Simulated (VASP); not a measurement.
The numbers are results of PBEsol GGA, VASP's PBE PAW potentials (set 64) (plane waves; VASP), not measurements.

Gaps are without spin-orbit coupling.

| Quantity | Result |
|---|---|
| volume per atom | 36.18 Å³/atom |
| band gap (over mesh and band path) | 1.55 eV |
| smallest direct gap (over mesh and band path) | 2.32 eV |
| Hill bulk modulus | 35.8 GPa |
| Hill shear modulus | 21.9 GPa |

Problem. Which relaxed crystal gives these values?
A. Be3ZnO4, I-42m (121)
B. NaTlO, P6_3mc (186)
C. BP, F-43m (216)
D. SrTe, Fm-3m (225)

Solution. D, SrTe, Fm-3m (225)
